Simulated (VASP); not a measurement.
A run of VASP 6.6.1 is set up as follows.

INCAR

```
PREC = Accurate
ENCUT = 520
EDIFF = 1E-7
ISMEAR = 1
SIGMA = 0.1
LREAL = F
LASPH = T
NELM = 100
ALGO = Fast
ISIF = 2
LWAVE = F
LCHARG = F
LDIPOL = T
IDIPOL = 3
DIPOL = 0.5 0.5 0.512
GGA = PS
IVDW = 12
NBANDS = 42
```

File KPOINTS:

```
Automatic mesh
0
Gamma
  18 18 1
```

Contents of POSCAR:

```
Hf4WS2
1.0
    3.1236330269      0.0000000000      0.0000000000
   -1.5618165135      2.7051455534      0.0000000000
    0.0000000000      0.0000000000     27.4354155915
Hf S W
4 2 1
Direct
    0.3333333333      0.6666666667      0.2551446679
    0.6666666667      0.3333333333      0.3409071097
    0.3333333333      0.6666666667      0.4346601272
    0.6666666667      0.3333333333      0.5229615596
    0.6666666667      0.3333333333      0.6176666098
    0.6666666667      0.3333333333      0.7334612600
    0.0000000000      1.0000000000      0.6763158037
```

Potentials or basis: VASP PAW PBE potentials, release 64 (Hf_pv, S, W_sv).

Launch:

```bash
$ cat potpaw_PBE.64/Hf_pv/POTCAR potpaw_PBE.64/S/POTCAR potpaw_PBE.64/W_sv/POTCAR > POTCAR
$ mpirun -np 1 vasp_std > vasp.out
```

(1) Estimate the band gap on the k mesh.

(2) What does it give for the dispersion energy per atom?

(3) What does it give for the largest force?

## Answers

(1) none (metal or under the smearing width).

(2) -0.405 eV.

(3) 0.075 eV/Å.

Caveat: the PAW data sets were made with another functional, which shifts forces and pressure a little.

Run time: the PBEsol+D3(BJ) single point behind this (7 atoms in its input) took 32 min of wall time on one MPI rank of Intel Xeon Platinum 8375C (Ice Lake). The host was shared with other jobs.
